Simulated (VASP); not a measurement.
# CdAu (P1) in VASP: single point with PBE

Aim: the single point of CdAu with PBE.

Program: VASP 6.6.1. These are calculated values, not measurements. Logs are shortened: lines on timing, memory, paths and dates and some standing lists are left out, and cuts for length are marked.

## Step 1: The cell of the first run

The typed cell holds 4 atoms: a = 4.760 Å, b = 3.095 Å, c = 5.048 Å, α = 90.46°, β = 89.07°, γ = 90.13°.

## Step 2: Single point, PBE

The input, INCAR:

```
  PREC = Accurate
  ENCUT = 400
  EDIFF = 1E-6
  ISMEAR = -1
  SIGMA = 0.05
  LREAL = False
  LASPH = True
  NELM = 120
  ALGO = Normal
  ISIF = 2
  LWAVE = False
  LCHARG = False
  GGA = PE
  NBANDS = 31
  GGA_COMPAT = False
```

The input, KPOINTS:

```
regular mesh
0
Gamma
  3 5 3
```

The input, POSCAR:

```
CdAu
1.0
    4.7593380000     -0.0053080000      0.0393520000
   -0.0035140000      3.0950020000     -0.0127250000
    0.0401770000     -0.0196250000      5.0481720000
Cd Au
2 2
Direct
    0.2663534131     -0.0409033660      0.2987616042
    0.7216968301      0.0175435309      0.7394902606
    0.2248537427      0.5477003911      0.8059252028
    0.7513690721      0.4395980898      0.2362140216
```

Potentials or basis: VASP PAW PBE potentials, release 64 (Cd, Au).

The run is started by

```bash
cat potpaw_PBE.64/Cd/POTCAR potpaw_PBE.64/Au/POTCAR > POTCAR
mpirun -np 1 vasp_std > vasp.out
```

OUTCAR:

```text
PREC = Accurate
   ENCUT = 400
   EDIFF = 1E-6
   ISMEAR = -1
   LREAL = False
   LASPH = True
   NELM = 120
   ISIF = 2
   GGA = PE

 ion  position               nearest neighbor table
   1  0.266  0.959  0.299-   4 2.76   3 2.80   4 2.83   3 2.87   4 2.89   4 2.95   3 3.10   3 3.13
                             2 3.14   2 3.39   2 3.54
   2  0.722  0.018  0.739-   3 2.79   4 2.82   3 2.83   4 2.87   3 2.89   3 2.92   4 3.10   4 3.10
                             1 3.14   1 3.39   1 3.54
   3  0.225  0.548  0.806-   2 2.79   1 2.80   2 2.83   1 2.87   2 2.89   2 2.92   1 3.10   4 3.12
                             1 3.13   4 3.36
   4  0.751  0.440  0.236-   1 2.76   2 2.82   1 2.83   2 2.87   1 2.89   1 2.95   2 3.10   2 3.10
                             3 3.12   3 3.36

  LATTYP: Found a triclinic cell.
 ALAT       =     5.0483700215
 B/A-ratio  =     0.9427802688
 C/A-ratio  =     0.6130751393
 COS(alpha) =     0.0022845549
 COS(beta)  =     0.0080076625
 COS(gamma) =     0.0162302335

  Lattice vectors:

 A1 = (  -0.0401770000,   0.0196250000,  -5.0481720000)
 A2 = (  -4.7593380000,   0.0053080000,  -0.0393520000)
 A3 = (  -0.0035140000,   3.0950020000,  -0.0127250000)

Analysis of symmetry for initial positions (statically):
=====================================================================
 Subroutine PRICEL returns:
 Original cell was already a primitive cell.

 Routine SETGRP: Setting up the symmetry group for a
 triclinic supercell.

 Subroutine GETGRP returns: Found  1 space group operations
 (whereof  1 operations were pure point group operations)
 out of a pool of  2 trial point group operations.

The static configuration has the point symmetry C_1 .

Analysis of symmetry for dynamics (positions and initial velocities):
=====================================================================
 Subroutine PRICEL returns:
 Original cell was already a primitive cell.

 Routine SETGRP: Setting up the symmetry group for a
 triclinic supercell.

 Subroutine GETGRP returns: Found  1 space group operations
 (whereof  1 operations were pure point group operations)
 out of a pool of  2 trial point group operations.

The dynamic configuration has the point symmetry C_1 .

 Subroutine INISYM returns: Found  1 space group operations
 (whereof  1 operations are pure point group operations),
 and found     1 'primitive' translations
[... 92 lines left out ...]
   LNONCOLLINEAR =      F non collinear calculations
   LSORBIT =      F    spin-orbit coupling
   LASPH  =      T    aspherical Exc in radial PAW
   ENCUT  =  400.0 eV  29.40 Ry    5.42 a.u.   7.76  5.05  8.23*2*pi/ulx,y,z
   NELM   =    120;   NELMIN=  2; NELMDL= -5     # of ELM steps
   EDIFF  = 0.1E-05   stopping-criterion for ELM
   LREAL  =      F    real-space projection
   EDIFFG = 0.1E-04   stopping-criterion for IOM
   NSW    =      0    number of steps for IOM
   IBRION =     -1    ionic relax: 0-MD 1-quasi-New 2-CG
   NFREE  =      0    steps in history (QN), initial steepest desc. (CG)
   ISIF   =      2    stress and relaxation
   ISYM   =      2    0-nonsym 1-usesym 2-fastsym
   POTIM  = 0.5000    time-step for ionic-motion
   TEBEG  =    0.0;   TEEND  =   0.0 temperature during run
   PSTRESS=    0.0 pullay stress
   NELECT =      46.0000    total number of electrons
   NUPDOWN=      -1.0000    fix difference up-down
   EMIN   =  10.00;   EMAX   =-10.00  energy-range for DOS
   EFERMI =   0.00;   METHOD = LEGACY
   ISMEAR =    -1;   SIGMA  =   0.05  broadening in eV -4-tet -1-fermi 0-gaus
   EFERMI_NEDOS =   21; number of points for ismear=-14 and -15
   IALGO  =     38    algorithm
   IMIX   =      4    mixing-type and parameters
     AMIX     =   0.40;   BMIX     =  1.00
     AMIX_MAG =   1.60;   BMIX_MAG =  1.00
  volume/ion in A,a.u.               =      18.59       125.44
  Fermi-wavevector in a.u.,A,eV,Ry     =   1.394951  2.636075 26.475413  1.945888
  Thomas-Fermi vector in A             =   2.518450
   LORBIT       =      0    0 simple, 1 ext, 2 COOP (PROOUT), +10 PAW based schemes
   GGA     = PE    functional components
   LHFCALC =     F    Hartree Fock is set to
   AEXX    =    0.0000 exact exchange contribution
   IVDW    =     0    specifies the selected vdW correction
   LEPSILON=     F    determine dielectric tensor
   LRPA    =     F    only Hartree local field effects (RPA)
 non-spin polarized calculation
  energy-cutoff  :      400.00
  volume of cell :       74.35
 maximum number of plane-waves:      1364
   NGX = 15   NGY = 11   NGZ = 17

 number of electron      46.0000016 magnetization

 Free energy of the ion-electron system (eV)
  ---------------------------------------------------
  ext. energy  EPLUGINS =         0.00000000
  ---------------------------------------------------
  free energy    TOTEN  =        -8.30834552 eV

  energy without entropy =       -8.28920443  energy(sigma->0) =       -8.29877497

 E-fermi :   6.0365     XC(G=0): -12.0165

 val. band max:        5.9358496254   @ k =   0.0000  -0.4000   0.3333
 cond. band min:       6.0395779186   @ k =  -0.3333   0.4000   0.0000
 fundamental gap:      0.1037282933
 Fermi energy:         6.0365002240

 k-point     1 :       0.0000    0.0000    0.0000
  band No.  band energies     occupation
      1      -3.4270      2.00000
      2      -3.4036      2.00000
      3      -3.3533      2.00000
      4      -3.2100      2.00000
      5      -3.1777      2.00000
      6      -2.6960      2.00000
[... 771 lines left out ...]
     30      14.5119      0.00000
     31      15.7911      0.00000

------------------------ aborting loop because EDIFF is reached ----------------------------------------

  FORCE on cell =-STRESS in cart. coord.  units (eV):
  Direction    XX          YY          ZZ          XY          YZ          ZX
  --------------------------------------------------------------------------------------
  -------------------------------------------------------------------------------------
  Total        3.6984867      2.7213922      2.6238891      0.3048519      0.3493251     -0.1203678
  in kB       79.6946289     58.6402939     56.5393059      6.5689182      7.5272225     -2.5936731
  external PRESSURE =      64.9580762 kB  Pullay stress =       0.0000000 kB

 VOLUME and BASIS-vectors are now :
 -----------------------------------------------------------------------------
  energy-cutoff  :      400.00
  volume of cell :       74.35
      direct lattice vectors                 reciprocal lattice vectors
     4.759338000 -0.005308000  0.039352000     0.210127334  0.000231702 -0.001671444
    -0.003514000  3.095002000 -0.012725000     0.000349992  0.323107119  0.001253308
     0.040177000 -0.019625000  5.048172000    -0.001637123  0.000812655  0.198107696

 POSITION                                       TOTAL-FORCE (eV/Angst)
 -----------------------------------------------------------------------------------
      1.27630      2.96113      1.50648        -0.513259      0.137011      0.255798
      3.46445      0.03595      3.76125         0.216339     -0.049677     -0.166192
      1.10061      1.67812      4.07033        -0.213380     -0.486396     -0.073093
      3.58396      1.35193      1.21642         0.510300      0.399061     -0.016513
 -----------------------------------------------------------------------------------
    total drift:                               -0.000972     -0.000056     -0.000604

  FREE ENERGIE OF THE ION-ELECTRON SYSTEM (eV)
  ---------------------------------------------------
  free  energy   TOTEN  =        -8.3083455173 eV

  energy  without entropy=       -8.2892044252  energy(sigma->0) =       -8.29877497
```

Wall time 28 s (1 thread of Intel Xeon 8481C, shared host); peak memory 0.17 GiB.

What came out:

| Quantity | Value |
| --- | --- |
| Free energy | -8.3083 eV |
| Pressure | 6.5 GPa |
| Largest force | 0.648 eV/Å |
| Band gap on the k mesh | zero (bands 23 and 24 overlap by 2.96 eV) |

Forces in eV/Å, atoms in the order of the input:
```
Cd  -0.513  0.137  0.256
Cd   0.216 -0.050 -0.166
Au  -0.213 -0.486 -0.073
Au   0.510  0.399 -0.017
```

Levels at points of the mesh, in eV from the Fermi level:
| k point | band 19 | band 20 | band 21 | band 22 | band 23 | band 24 | band 25 | band 26 | band 27 | band 28 |
| --- | --- | --- | --- | --- | --- | --- | --- | --- | --- | --- |
| (0.00, 0.00, 0.00) | -3.49 | -3.40 | -3.37 | -1.92 | -1.40 | -0.32 | 1.96 | 4.13 | 4.60 | 7.44 |

Caveat: the k points lie up to 0.44 Å⁻¹ apart, too coarse for converged energies and pressures of a metal; spin-orbit coupling is left out, which moves the levels of the heavy elements.

The gap in the log of VASP goes by the Fermi energy; the results here count the filled bands.